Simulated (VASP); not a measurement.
Crystal: HfTeSe.

```
Hf Te Se
1.0
     4.75222    0.00000    0.00000
    -2.37611    4.11554    0.00000
     0.00000    0.00000    8.51260
Hf Te Se
2 2 2
Direct
  0.00000 0.00000 0.50000
  0.00000 0.00000 0.00000
  0.33333 0.66667 0.25000
  0.66667 0.33333 0.75000
  0.66667 0.33333 0.25000
  0.33333 0.66667 0.75000
```

The cell was built by a generator and needn't be a form met in nature.

- Program: VASP 6.6.1
- Task: relaxation of cell and atoms
- Functional: PBE
- Potentials or basis: VASP PAW PBE potentials, release 64 (Hf_pv, Te, Se)
- Cutoff: 520 eV
- k mesh: 4 × 4 × 2
- Occupations: gaussian, width 0.15 eV
- Spin: no spin polarisation

At the start: pressure -4.3 GPa; volume 27.75 Å³/atom.

Problem. Where does the relaxation end?

Solution. Over 13 steps the energy falls by 596.2 meV/atom and the volume is 22.92 Å³/atom (-17.4 %); space group P6_3/mmc (No. 194, to 0.05 Å).

The path:
| step | energy change (eV) | largest force (eV/Å) | pressure (GPa) | volume (Å³) |
| --- | --- | --- | --- | --- |
| 1 | 0.0000 | 0.0000 | -4.29 | 166.49 |
| 2 | -2.3756 | 0.0000 | -2.48 | 147.90 |
| 3 | 42.7559 | 0.0000 | 227.48 | 84.22 |
| 4 | -0.4037 | 0.0000 | -0.37 | 145.44 |
| 5 | -2.1726 | 0.0000 | 20.70 | 116.26 |
| 6 | -3.3339 | 0.0000 | 4.59 | 130.75 |
| 7 | -3.4078 | 0.0000 | -2.10 | 141.68 |
| 8 | -3.4097 | 0.0000 | -2.36 | 142.23 |
| 9 | -3.4754 | 0.0000 | -1.20 | 142.82 |
| 10 | -3.5535 | 0.0000 | -1.82 | 142.70 |
| 11 | -3.5516 | 0.0000 | -2.05 | 142.62 |
| 12 | -3.5552 | 0.0000 | -1.96 | 142.66 |
| 13 | -3.5772 | 0.0000 | 0.27 | 137.49 |

Final structure:
```
CELL_PARAMETERS angstrom
5.15943 0.00000 0.00000
-2.57972 4.46820 0.00000
0.00000 0.00000 5.96407
ATOMIC_POSITIONS crystal
Hf 0.00000 0.00000 0.50000
Hf 0.00000 0.00000 0.00000
Te 0.33333 0.66667 0.25000
Te 0.66667 0.33333 0.75000
Se 0.66667 0.33333 0.25000
Se 0.33333 0.66667 0.75000
```

Caveat: the k mesh is coarse (spacing up to 0.38 Å⁻¹), so the values aren't converged; the volume moved by over 15 % at a fixed basis, so the end points are rough.

The PBE cell relaxation behind this (6 atoms in its input) took 92 s of wall time on 2 MPI ranks of AMD EPYC 9R45 (Zen 5). Command: `mpirun -np 2 vasp_std > vasp.out`. The host was shared with other jobs.
